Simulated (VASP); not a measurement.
OSZICAR of a VASP run on Ge43H16P:

### OSZICAR
```
       N       E                     dE             d eps       ncg     rms          rms(c)
DAV:   1    -0.246775217803E+03   -0.24678E+03   -0.24521E-05  3008   0.324E-02    0.578E-03
DAV:   2    -0.246775214627E+03    0.31758E-05   -0.63318E-05  2880   0.574E-02    0.642E-03
DAV:   3    -0.246775204326E+03    0.10301E-04   -0.12747E-05  2672   0.271E-02    0.868E-04
DAV:   4    -0.246775204433E+03   -0.10691E-06   -0.15770E-06  2128   0.295E-03
   1 F= -.24677520E+03 E0= -.24677368E+03  d E =-.304295E-02  mag=     1.0000
```

Which electronic solver shows in the log?

It is blocked Davidson (ALGO = Normal, or the opening steps of other solvers). The INCAR had ALGO = Normal.

How was spin treated?

Collinear spin (ISPIN = 2): the summary line carries one mag value, 1.00 μB in the cell.

Can the final energy be trusted as converged?

The run converged. It stopped with EDIFF = 1E-6, NELM = 100 (PBE GGA, plane waves, VASP's PBE PAW potentials (set 64)). That is electronic convergence only: this is a single-point run with the atoms held fixed, and forces of up to 0.05 eV/Å remain.

The cell is a thin slab with vacuum, built from Ge (diamond). The total moment is imposed (NUPDOWN), so this need not be the lowest spin state.
